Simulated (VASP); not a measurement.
# PmO (P-6m2) in VASP: a series of runs

Runs on PmO. Level: r2SCAN+U. Tasks: single point.

Everything below comes from runs of VASP 6.6.1. Logs are shortened: lines on timing, memory, paths and dates and some standing lists are left out, and cuts for length are marked.

**1. Starting point**

It takes space group P-6m2 (No. 187, hexagonal). Conventional cell: a = 3.156 Å, b = 3.156 Å, c = 3.080 Å, α = 90.00°, β = 90.00°, γ = 120.00°. Pm (site symmetry -6m2) is surrounded by 6 O at 2.39 Å. O (site symmetry -6m2) has 6 Pm at 2.39 Å as nearest neighbours.

The cell comes from a database or a generator and needn't be the stable form of this composition.

**2. Single point, r2SCAN+U, collinear spin, antiferromagnetic start**

INCAR

```
SYSTEM = PmO
PREC = Accurate
ENCUT = 520
EDIFF = 1E-6
ISMEAR = 0
SIGMA = 0.05
LREAL = .FALSE.
LASPH = .TRUE.
NELM = 120
ALGO = Normal
ISIF = 2
LWAVE = .FALSE.
LCHARG = .FALSE.
ISPIN = 2
MAGMOM = 4 -4 0 0
LORBIT = 11
LMAXMIX = 6
LDAU = .TRUE.
LDAUTYPE = 2
LDAUL = 3 -1
LDAUU = 5 0
LDAUJ = 0 0
LDAUPRINT = 1
METAGGA = R2SCAN
LMIXTAU = .TRUE.
```

KPOINTS

```
regular mesh
0
G
  6 4 6
  0 0 0
```

POSCAR

```
PmO
1.0
    1.5779555200      2.7330991300      0.0000000000
   -4.7338665600      2.7330991300      0.0000000000
    0.0000000000      0.0000000000      3.0800128100
Pm O
2 2
Direct
    0.0000000000      0.0000000000      0.0000000000
    0.5000000000      0.5000000000      0.0000000000
    0.5000000000      0.8333333333      0.5000000000
    0.0000000000      0.3333333333      0.5000000000
```

Potentials or basis: VASP PAW PBE potentials, release 64 (Pm, O).

Launch:

```console
$ cat potpaw_PBE.64/Pm/POTCAR potpaw_PBE.64/O/POTCAR > POTCAR
$ mpirun -np 1 vasp_std > vasp.out
```

OUTCAR:

```text
SYSTEM = PmO
   PREC = Accurate
   ENCUT = 520
   EDIFF = 1E-6
   ISMEAR = 0
   LREAL = .FALSE.
   LASPH = .TRUE.
   NELM = 120
   ISIF = 2
   ISPIN = 2
   LORBIT = 11
   METAGGA = R2SCAN

 ion  position               nearest neighbor table
   1  0.000  0.000  0.000-   3 2.39   3 2.39   4 2.39   4 2.39   3 2.39   3 2.39   2 3.16   2 3.16
                             2 3.16   2 3.16
   2  0.500  0.500  0.000-   4 2.39   4 2.39   3 2.39   3 2.39   4 2.39   4 2.39   1 3.16   1 3.16
                             1 3.16   1 3.16
   3  0.500  0.833  0.500-   1 2.39   1 2.39   2 2.39   2 2.39   1 2.39   1 2.39
   4  0.000  0.333  0.500-   2 2.39   2 2.39   1 2.39   1 2.39   2 2.39   2 2.39

  LATTYP: Found a simple orthorhombic cell.
 ALAT       =     3.0800128100
 B/A-ratio  =     1.0246421792
 C/A-ratio  =     1.7747323149

  Lattice vectors:

 A1 = (   0.0000000000,   0.0000000000,   3.0800128100)
 A2 = (   1.5779555200,   2.7330991300,   0.0000000000)
 A3 = (  -4.7338665600,   2.7330991300,   0.0000000000)

Analysis of symmetry for initial positions (statically):
=====================================================================
 Subroutine PRICEL returns following result:

  LATTYP: Found a hexagonal cell.
 ALAT       =     3.1559110376
 C/A-ratio  =     0.9759504540
[... 12 lines left out ...]
 Subroutine GETGRP returns: Found  4 space group operations
 (whereof  4 operations were pure point group operations)
 out of a pool of  8 trial point group operations.

The static configuration has the point symmetry C_2v.

Analysis of symmetry for dynamics (positions and initial velocities):
=====================================================================
 Subroutine PRICEL returns following result:

  LATTYP: Found a hexagonal cell.
 ALAT       =     3.1559110376
 C/A-ratio  =     0.9759504540
[... 12 lines left out ...]
 Subroutine GETGRP returns: Found  4 space group operations
 (whereof  4 operations were pure point group operations)
 out of a pool of  8 trial point group operations.

The dynamic configuration has the point symmetry C_2v.

Analysis of structural, dynamic, and magnetic symmetry:
=====================================================================
 Subroutine PRICEL returns following result:

  LATTYP: Found a hexagonal cell.
 ALAT       =     3.1559110376
 C/A-ratio  =     0.9759504540
[... 12 lines left out ...]
 Subroutine GETGRP returns: Found  4 space group operations
 (whereof  4 operations were pure point group operations)
 out of a pool of  8 trial point group operations.

The overall configuration has the point symmetry C_2v.

 Subroutine INISYM returns: Found  4 space group operations
 (whereof  4 operations are pure point group operations),
 and found     2 'primitive' translations

----------------------------------------------------------------------------------------

                                     Primitive cell

  volume of cell :      26.5664

  direct lattice vectors                    reciprocal lattice vectors
    -1.577955520 -2.733099130  0.000000000     0.000000000 -0.365885009  0.000000000
     3.155911040  0.000000000  0.000000000     0.316865712 -0.182942505  0.000000000
     0.000000000  0.000000000  3.080012810     0.000000000  0.000000000  0.324673974

  length of vectors
[... 170 lines left out ...]
  o =  0.0128  v =  0.0000  0.5000 -0.0000  0.0000  0.0000  0.8660  0.0000  0.0000  0.0000  0.0000  0.0000  0.0000  0.0000  0.0000      0.0000  0.0000  0.0000  0.0000  0.0000  0.0000  0.0000  0.0000  0.0000  0.0000  0.0000  0.0000  0.0000  0.0000
  o =  0.0139  v =  0.0000  0.0000  0.0000  0.0000  0.0000  0.0000  0.0000 -0.9064 -0.0000  0.2112  0.0000 -0.3659  0.0000  0.0000      0.0000  0.0000  0.0000  0.0000  0.0000  0.0000  0.0000  0.0000  0.0000  0.0000  0.0000  0.0000  0.0000  0.0000
  o =  0.0200  v = -0.0000 -0.2121  0.0000  0.9695 -0.0000  0.1225  0.0000  0.0000  0.0000  0.0000  0.0000  0.0000  0.0000  0.0000      0.0000  0.0000  0.0000  0.0000  0.0000  0.0000  0.0000  0.0000  0.0000  0.0000  0.0000  0.0000  0.0000  0.0000
  o =  0.0520  v =  0.9203 -0.0000 -0.1956  0.0000  0.3389 -0.0000  0.0000  0.0000  0.0000  0.0000  0.0000  0.0000  0.0000  0.0000      0.0000  0.0000  0.0000  0.0000  0.0000  0.0000  0.0000  0.0000  0.0000  0.0000  0.0000  0.0000  0.0000  0.0000
  o =  0.9801  v = -0.0000  0.0000  0.0299  0.0000  0.0172 -0.0000  0.9994  0.0000  0.0000  0.0000  0.0000  0.0000  0.0000  0.0000      0.0000  0.0000  0.0000  0.0000  0.0000  0.0000  0.0000  0.0000  0.0000  0.0000  0.0000  0.0000  0.0000  0.0000
  o =  0.9835  v =  0.3913 -0.0000  0.4601 -0.0000 -0.7970  0.0000  0.0000  0.0000  0.0000  0.0000  0.0000  0.0000  0.0000  0.0000      0.0000  0.0000  0.0000  0.0000  0.0000  0.0000  0.0000  0.0000  0.0000  0.0000  0.0000  0.0000  0.0000  0.0000
  o =  0.9842  v =  0.0000  0.0000 -0.8655  0.0000 -0.4997 -0.0000  0.0345  0.0000  0.0000  0.0000  0.0000  0.0000  0.0000  0.0000      0.0000  0.0000  0.0000  0.0000  0.0000  0.0000  0.0000  0.0000  0.0000  0.0000  0.0000  0.0000  0.0000  0.0000
  o =  0.9869  v =  0.0000  0.8396  0.0000  0.2449 -0.0000 -0.4848 -0.0000  0.0000  0.0000  0.0000  0.0000  0.0000  0.0000  0.0000      0.0000  0.0000  0.0000  0.0000  0.0000  0.0000  0.0000  0.0000  0.0000  0.0000  0.0000  0.0000  0.0000  0.0000

atom =   2  type =  1  l = 3

 onsite density matrix

spin component  1

  0.0127  0.0000 -0.0013 -0.0000  0.0022 -0.0000 -0.0000
  0.0000  0.0093 -0.0000  0.0000  0.0000  0.0005  0.0000
 -0.0013 -0.0000  0.0073  0.0000 -0.0007  0.0000 -0.0005
 -0.0000  0.0000  0.0000  0.0072 -0.0000 -0.0000 -0.0000
  0.0022  0.0000 -0.0007 -0.0000  0.0081 -0.0000 -0.0003
 -0.0000  0.0005  0.0000 -0.0000 -0.0000  0.0099 -0.0000
 -0.0000  0.0000 -0.0005 -0.0000 -0.0003 -0.0000  0.0039

spin component  2

  0.1946  0.0000  0.1677 -0.0000 -0.2905  0.0000  0.0000
  0.0000  0.6999 -0.0000  0.1989  0.0000 -0.3967 -0.0000
  0.1677 -0.0000  0.9484 -0.0000  0.0620  0.0000 -0.0001
 -0.0000  0.1989 -0.0000  0.0780  0.0000 -0.1148  0.0000
 -0.2905  0.0000  0.0620  0.0000  0.8767  0.0000 -0.0001
  0.0000 -0.3967  0.0000 -0.1148  0.0000  0.2418  0.0000
  0.0000 -0.0000 -0.0001  0.0000 -0.0001  0.0000  0.9801

 occupancies and eigenvectors

  o =  0.0038  v = -0.0000  0.0000 -0.1617  0.0000 -0.0933 -0.0000 -0.9824  0.0000  0.0000  0.0000  0.0000  0.0000  0.0000  0.0000      0.0000  0.0000  0.0000  0.0000  0.0000  0.0000  0.0000  0.0000  0.0000  0.0000  0.0000  0.0000  0.0000  0.0000
  o =  0.0071  v =  0.0000  0.0000  0.8508 -0.0000  0.4912 -0.0000 -0.1867  0.0000  0.0000  0.0000  0.0000  0.0000  0.0000  0.0000      0.0000  0.0000  0.0000  0.0000  0.0000  0.0000  0.0000  0.0000  0.0000  0.0000  0.0000  0.0000  0.0000  0.0000
  o =  0.0072  v =  0.0000  0.0019 -0.0000 -1.0000 -0.0000 -0.0011 -0.0000  0.0000  0.0000  0.0000  0.0000  0.0000  0.0000  0.0000      0.0000  0.0000  0.0000  0.0000  0.0000  0.0000  0.0000  0.0000  0.0000  0.0000  0.0000  0.0000  0.0000  0.0000
  o =  0.0074  v = -0.4225 -0.0000 -0.4532 -0.0000  0.7849  0.0000 -0.0000  0.0000  0.0000  0.0000  0.0000  0.0000  0.0000  0.0000      0.0000  0.0000  0.0000  0.0000  0.0000  0.0000  0.0000  0.0000  0.0000  0.0000  0.0000  0.0000  0.0000  0.0000
  o =  0.0090  v = -0.0000  0.8660 -0.0000  0.0022  0.0000 -0.5000  0.0000  0.0000  0.0000  0.0000  0.0000  0.0000  0.0000  0.0000      0.0000  0.0000  0.0000  0.0000  0.0000  0.0000  0.0000  0.0000  0.0000  0.0000  0.0000  0.0000  0.0000  0.0000
  o =  0.0102  v = -0.0000  0.5000 -0.0000 -0.0000  0.0000  0.8660  0.0000  0.0000  0.0000  0.0000  0.0000  0.0000  0.0000  0.0000      0.0000  0.0000  0.0000  0.0000  0.0000  0.0000  0.0000  0.0000  0.0000  0.0000  0.0000  0.0000  0.0000  0.0000
  o =  0.0128  v =  0.0000  0.0000  0.0000  0.0000  0.0000  0.0000  0.0000  0.0000  0.5000 -0.0000  0.0000  0.0000  0.8660  0.0000      0.0000  0.0000  0.0000  0.0000  0.0000  0.0000  0.0000  0.0000  0.0000  0.0000  0.0000  0.0000  0.0000  0.0000
  o =  0.0139  v = -0.9064 -0.0000  0.2112  0.0000 -0.3659  0.0000  0.0000  0.0000  0.0000  0.0000  0.0000  0.0000  0.0000  0.0000      0.0000  0.0000  0.0000  0.0000  0.0000  0.0000  0.0000  0.0000  0.0000  0.0000  0.0000  0.0000  0.0000  0.0000
  o =  0.0200  v =  0.0000  0.0000  0.0000  0.0000  0.0000  0.0000  0.0000 -0.0000 -0.2121  0.0000  0.9695 -0.0000  0.1225  0.0000      0.0000  0.0000  0.0000  0.0000  0.0000  0.0000  0.0000  0.0000  0.0000  0.0000  0.0000  0.0000  0.0000  0.0000
  o =  0.0520  v =  0.0000  0.0000  0.0000  0.0000  0.0000  0.0000  0.0000  0.9203 -0.0000 -0.1956  0.0000  0.3389 -0.0000  0.0000      0.0000  0.0000  0.0000  0.0000  0.0000  0.0000  0.0000  0.0000  0.0000  0.0000  0.0000  0.0000  0.0000  0.0000
  o =  0.9801  v =  0.0000  0.0000  0.0000  0.0000  0.0000  0.0000  0.0000 -0.0000  0.0000  0.0299  0.0000  0.0172 -0.0000  0.9994      0.0000  0.0000  0.0000  0.0000  0.0000  0.0000  0.0000  0.0000  0.0000  0.0000  0.0000  0.0000  0.0000  0.0000
  o =  0.9835  v =  0.0000  0.0000  0.0000  0.0000  0.0000  0.0000  0.0000 -0.3913  0.0000 -0.4601  0.0000  0.7970 -0.0000 -0.0000      0.0000  0.0000  0.0000  0.0000  0.0000  0.0000  0.0000  0.0000  0.0000  0.0000  0.0000  0.0000  0.0000  0.0000
  o =  0.9842  v =  0.0000  0.0000  0.0000  0.0000  0.0000  0.0000  0.0000  0.0000  0.0000 -0.8655  0.0000 -0.4997 -0.0000  0.0345      0.0000  0.0000  0.0000  0.0000  0.0000  0.0000  0.0000  0.0000  0.0000  0.0000  0.0000  0.0000  0.0000  0.0000
  o =  0.9869  v =  0.0000  0.0000  0.0000  0.0000  0.0000  0.0000  0.0000 -0.0000 -0.8396 -0.0000 -0.2449  0.0000  0.4848  0.0000      0.0000  0.0000  0.0000  0.0000  0.0000  0.0000  0.0000  0.0000  0.0000  0.0000  0.0000  0.0000  0.0000  0.0000

 number of electron      42.0000001 magnetization      -0.0000000

 Free energy of the ion-electron system (eV)
  ---------------------------------------------------
  ext. energy  EPLUGINS =         0.00000000
  ---------------------------------------------------
  free energy    TOTEN  =       -90.31108032 eV

  energy without entropy =      -90.30955244  energy(sigma->0) =      -90.31031638

 E-fermi :  11.1082     XC(G=0): -13.1445

 val. band max:       11.0549920014   @ k =   0.1667   0.0000   0.5000
 cond. band min:      11.1315294476   @ k =   0.3333   0.2500   0.3333
 fundamental gap:      0.0765374462
 Fermi energy:        11.1081813593

 spin component 1

 k-point     1 :       0.0000    0.0000    0.0000
  band No.  band energies     occupation
      1     -30.5820      1.00000
      2     -28.4211      1.00000
      3     -13.1490      1.00000
      4     -10.3958      1.00000
      5      -9.5962      1.00000
      6      -9.3230      1.00000
[... 1337 lines left out ...]
     24      12.5385      0.00000
     25      12.6607      0.00000

 [... further k-points ...]
[... 5 lines left out ...]
  --------------------------------------------------------------------------------------
  -------------------------------------------------------------------------------------
  Total       11.7292968     11.5893934     10.8955342     -0.1211599      0.0000000      0.0000000
  in kB      353.6876565    349.4689795    328.5462061     -3.6534808      0.0000000      0.0000000
  external PRESSURE =     343.9009474 kB  Pullay stress =       0.0000000 kB

 VOLUME and BASIS-vectors are now :
 -----------------------------------------------------------------------------
  energy-cutoff  :      520.00
  volume of cell :       53.13
      direct lattice vectors                 reciprocal lattice vectors
     1.577955520  2.733099130  0.000000000     0.158432856  0.274413757  0.000000000
    -4.733866560  2.733099130  0.000000000    -0.158432856  0.091471252  0.000000000
     0.000000000  0.000000000  3.080012810     0.000000000  0.000000000  0.324673974

 POSITION                                       TOTAL-FORCE (eV/Angst)
 -----------------------------------------------------------------------------------
      0.00000      0.00000      0.00000        -0.105865      0.061121     -0.000000
     -1.57796      2.73310      0.00000        -0.105865      0.061121      0.000000
     -3.15591      3.64413      1.54001         0.105865     -0.061121     -0.000000
     -1.57796      0.91103      1.54001         0.105865     -0.061121     -0.000000
 -----------------------------------------------------------------------------------
    total drift:                                0.000224     -0.000130      0.000000

  FREE ENERGIE OF THE ION-ELECTRON SYSTEM (eV)
  ---------------------------------------------------
  free  energy   TOTEN  =       -90.3110803196 eV

  energy  without entropy=      -90.3095524428  energy(sigma->0) =      -90.31031638

 total charge

# of ion       s       p       d       f       tot
--------------------------------------------------
    1        2.027   5.615   0.852   4.072  12.565
    2        2.027   5.615   0.852   4.072  12.565
    3        1.572   3.526   0.000   0.000   5.099
    4        1.572   3.526   0.000   0.000   5.099
--------------------------------------------------
tot          7.198  18.281   1.704   8.144  35.327

 magnetization (x)

# of ion       s       p       d       f       tot
--------------------------------------------------
    1       -0.021   0.012   0.143   3.958   4.092
    2        0.021  -0.012  -0.143  -3.958  -4.092
    3       -0.000  -0.006   0.000   0.000  -0.006
    4        0.000   0.006   0.000   0.000   0.006
--------------------------------------------------
tot          0.000   0.000   0.000   0.000   0.000
```

Wall time 7.2 min (1 thread of Intel Xeon 6975P-C (Granite Rapids), shared host); peak memory 0.28 GiB.

What came out:

```yaml
Free_energy: -90.3111 eV
Pressure: 34.4 GPa
Largest_force: 0.122 eV/Å
Band_gap_on_the_k_mesh: none (metal or under the smearing width)
Net_moment: 0.00 μB per cell
Site_moments: Pm +4.09, -4.09; O -0.01, +0.01 μB
Valence_electrons_inside_the_program's_atomic_spheres: Pm 12.56; O 5.10
```

Forces in eV/Å, atoms in the order of the input:
```
Pm  -0.106  0.061  0.000
Pm  -0.106  0.061  0.000
O    0.106 -0.061  0.000
O    0.106 -0.061  0.000
```

Stress tensor (GPa, compression positive):
```
35.37 -0.37  0.00
-0.37 34.95  0.00
 0.00  0.00 32.85
```

Levels at points of the mesh, in eV from the Fermi level:
Spin up:
| k point | band 17 | band 18 | band 19 | band 20 | band 21 | band 22 | band 23 | band 24 | band 25 |
| --- | --- | --- | --- | --- | --- | --- | --- | --- | --- |
| (0.00, 0.00, 0.00) | -5.42 | -5.41 | -4.67 | -4.39 | -2.69 | -1.55 | 0.32 | 1.57 | 1.72 |
| (0.50, 0.00, 0.00) | -5.83 | -5.32 | -4.91 | -4.78 | -0.21 | 0.20 | 0.80 | 1.51 | 1.73 |
| (0.00, 0.50, 0.00) | -5.63 | -5.19 | -4.97 | -4.58 | -1.72 | -0.51 | 0.74 | 1.57 | 1.71 |
| (0.50, 0.50, 0.00) | -5.82 | -5.39 | -4.66 | -4.46 | -2.08 | -1.76 | 1.23 | 1.51 | 1.74 |
| (0.00, 0.00, 0.50) | -5.79 | -5.68 | -5.55 | -4.78 | 0.22 | 1.10 | 1.34 | 1.61 | 1.98 |
| (0.50, 0.00, 0.50) | -5.75 | -5.61 | -4.73 | -4.70 | 1.01 | 1.16 | 1.28 | 1.31 | 2.05 |
| (0.00, 0.50, 0.50) | -5.90 | -5.65 | -5.57 | -4.80 | -0.35 | 0.81 | 1.02 | 1.62 | 1.72 |
| (0.50, 0.50, 0.50) | -6.13 | -5.80 | -5.59 | -5.41 | 0.88 | 1.16 | 1.30 | 1.31 | 1.90 |
Spin down:
```csv
k point,band 19,band 20,band 21,band 22,band 23,band 24
"(0.00, 0.00, 0.00)",-4.67,-4.39,-2.69,-1.55,0.32,1.57
"(0.50, 0.00, 0.00)",-4.91,-4.78,-0.21,0.20,0.80,1.51
"(0.00, 0.50, 0.00)",-4.97,-4.58,-1.72,-0.51,0.74,1.57
"(0.50, 0.50, 0.00)",-4.66,-4.46,-2.08,-1.76,1.23,1.51
"(0.00, 0.00, 0.50)",-5.55,-4.78,0.22,1.10,1.34,1.61
"(0.50, 0.00, 0.50)",-4.73,-4.70,1.01,1.16,1.28,1.31
"(0.00, 0.50, 0.50)",-5.57,-4.80,-0.35,0.81,1.02,1.62
"(0.50, 0.50, 0.50)",-5.59,-5.41,0.88,1.16,1.30,1.31
```

Eigenvalues of the final occupation matrices:
```csv
site,spin,trace,eigenvalues
site 1 f,1,4.02,0.01 0.02 0.05 0.98 0.98 0.98 0.99
site 1 f,2,0.06,0.00 0.01 0.01 0.01 0.01 0.01 0.01
site 2 f,1,0.06,0.00 0.01 0.01 0.01 0.01 0.01 0.01
site 2 f,2,4.02,0.01 0.02 0.05 0.98 0.98 0.98 0.99
```

Caveat: the magnetic or orbital state may not be the lowest; the pressure on the cell as given is tens of GPa; the PAW data sets were made with another functional, which shifts forces and pressure a little; spin-orbit coupling is left out, which moves the levels of the heavy elements. The state reached can hang on the start; a lower one may exist.

**3. Single point, r2SCAN+U, collinear spin, ferromagnetic start**

This run uses another cell than the first one: it holds 2 atoms, not 4.

INCAR

```
SYSTEM = PmO
  ALGO = Normal
  EDIFF = 1E-6
  ENCUT = 520
  ISIF = 2
  ISMEAR = 0
  ISPIN = 2
  LASPH = .TRUE.
  LCHARG = .FALSE.
  LDAU = .TRUE.
  LDAUJ = 0 0
  LDAUL = 3 -1
  LDAUPRINT = 1
  LDAUTYPE = 2
  LDAUU = 5 0
  LMAXMIX = 6
  LMIXTAU = .TRUE.
  LORBIT = 11
  LREAL = .FALSE.
  LWAVE = .FALSE.
  MAGMOM = 4 0
  METAGGA = R2SCAN
  NBANDS = 22
  NELM = 150
  NUPDOWN = 0
  PREC = Accurate
  SIGMA = 0.05
```

KPOINTS

```
k-points
0
G
  7 7 6
  0 0 0
```

POSCAR

```
PmO
1.0
    3.1559110400      0.0000000000      0.0000000000
   -1.5779555200      2.7330991300      0.0000000000
    0.0000000000      0.0000000000      3.0800128100
Pm O
1 1
Direct
    0.0000000000      0.0000000000      0.0000000000
    0.6666666667      0.3333333333      0.5000000000
```

Potentials or basis: VASP PAW PBE potentials, release 64 (Pm, O).

Launch:

```console
$ cat potpaw_PBE.64/Pm/POTCAR potpaw_PBE.64/O/POTCAR > POTCAR
$ mpirun -np 1 vasp_std > vasp.out
```

Run time: 59 s. Hardware: 1 thread of Intel Xeon 6975P-C (Granite Rapids), shared host; peak memory 0.18 GiB.

Results (log left out):

- Free energy: -40.9621 eV
- Pressure: 34.8 GPa
- Net moment: 0.00 μB per cell
- Site moments: Pm -0.18; O +0.01 μB
- Valence electrons inside the program's atomic spheres: Pm 12.70; O 5.10

Stress tensor (GPa, compression positive):
```
33.46  0.00  0.00
 0.00 33.46  0.00
 0.00  0.00 37.37
```

Eigenvalues of the final occupation matrices:
| site | spin | trace | eigenvalues |
| --- | --- | --- | --- |
| site 1 f | 1 | 2.00 | 0.01 0.01 0.01 0.01 0.01 0.97 0.98 |
| site 1 f | 2 | 2.40 | 0.00 0.01 0.01 0.01 0.71 0.71 0.96 |

Caveat: the magnetic or orbital state may not be the lowest; the moment is held away from its start; the pressure on the cell as given is tens of GPa; the PAW data sets were made with another functional, which shifts forces and pressure a little; spin-orbit coupling is left out, which moves the levels of the heavy elements; the total moment is fixed, so each spin has its own Fermi level. The state reached can hang on the start; a lower one may exist.

[end of part 1 of 2]
